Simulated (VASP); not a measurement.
These are PBE GGA, VASP's PBE PAW potentials (set 64) (plane waves; VASP) values and carry that method's errors.

Input for VASP

File KPOINTS:
```
Automatic mesh
0
gamma
 8 8 8
```

INCAR:
```
SYSTEM = MgSe
PREC = Accurate; ENCUT = 400; LREAL = .False.
LASPH = .True.
EDIFF = 1E-6; NELM = 100; ALGO = Normal
LMAXMIX = 4
ISMEAR = 0; SIGMA = 0.05
GGA = PE
ISIF = 2
LWAVE = .False.; LCHARG = .False.
```

### POSCAR
```
MgSe
1.0
  0.0000000000   2.6534410000   2.6884620000
  2.6975910000   0.0000000000   2.6884620000
  2.6975910000   2.6534410000   0.0000000000
Mg Se
1 1
Direct
  0.0000000000   0.0000000000   0.0000000000
  0.4916060000   0.5083940000   0.5083940000
```

POTCAR, in this order: Mg Se (PBE.64 set). Program: vasp_std.

The resulting files:

**OSZICAR**
```
       N       E                     dE             d eps       ncg     rms          rms(c)
DAV:   1     0.203756642477E+02    0.20376E+02   -0.30945E+03  1544   0.638E+02
DAV:   2    -0.697070506384E+01   -0.27346E+02   -0.25917E+02  2032   0.955E+01
DAV:   3    -0.771007259448E+01   -0.73937E+00   -0.73937E+00  1720   0.217E+01
DAV:   4    -0.771240080819E+01   -0.23282E-02   -0.23282E-02  2456   0.142E+00
DAV:   5    -0.771240268455E+01   -0.18764E-05   -0.18764E-05  1840   0.284E-02    0.309E+00
DAV:   6    -0.747212545702E+01    0.24028E+00   -0.48607E-01  1664   0.336E+00    0.201E+00
DAV:   7    -0.743096494470E+01    0.41161E-01   -0.22258E-01  1880   0.241E+00    0.967E-01
DAV:   8    -0.743086805765E+01    0.96887E-04   -0.80517E-03  1832   0.659E-01    0.199E-01
DAV:   9    -0.743084818865E+01    0.19869E-04   -0.93872E-05  2128   0.773E-02    0.115E-01
DAV:  10    -0.743086842579E+01   -0.20237E-04   -0.11830E-04  2104   0.645E-02    0.276E-02
DAV:  11    -0.743086377888E+01    0.46469E-05   -0.18883E-05  1696   0.216E-02    0.945E-03
DAV:  12    -0.743086386263E+01   -0.83755E-07   -0.13949E-06  1240   0.731E-03
   1 F= -.74308639E+01 E0= -.74308639E+01  d E =-.864813E-11
```

### OUTCAR
```
------------------------ aborting loop because EDIFF is reached ----------------------------------------
  FORCE on cell =-STRESS in cart. coord.  units (eV):
  Direction    XX          YY          ZZ          XY          YZ          ZX
  --------------------------------------------------------------------------------------
  Total        1.2491972      1.6840451      1.2887414      0.0000000      0.0000000      0.0000000
  in kB       52.0022535     70.1043336     53.6484199      0.0000000      0.0000000      0.0000000
  external PRESSURE =      58.5850023 kB  Pullay stress =       0.0000000 kB
  volume of cell :       38.49
      direct lattice vectors                 reciprocal lattice vectors
     0.000000000  2.653441000  2.688462000    -0.185350559  0.188434565  0.185979939
     2.697591000  0.000000000  2.688462000     0.185350559 -0.188434565  0.185979939
     2.697591000  2.653441000  0.000000000     0.185350559  0.188434565 -0.185979939
 POSITION                                       TOTAL-FORCE (eV/Angst)
 -----------------------------------------------------------------------------------
      0.00000      0.00000      0.00000         0.131658      0.000000      0.000000
      2.74288      2.65344      2.68846        -0.131658      0.000000      0.000000
 -----------------------------------------------------------------------------------
    total drift:                                0.000070      0.000000      0.000000
  FREE ENERGIE OF THE ION-ELECTRON SYSTEM (eV)
  ---------------------------------------------------
  free  energy   TOTEN  =        -7.4308638626 eV

  energy  without entropy=       -7.4308638626  energy(sigma->0) =       -7.43086386
```
(Selected blocks of OUTCAR.)

The compound is MgSe in the rock salt structure. The cell was not relaxed at this level, atoms are displaced from their ideal sites.
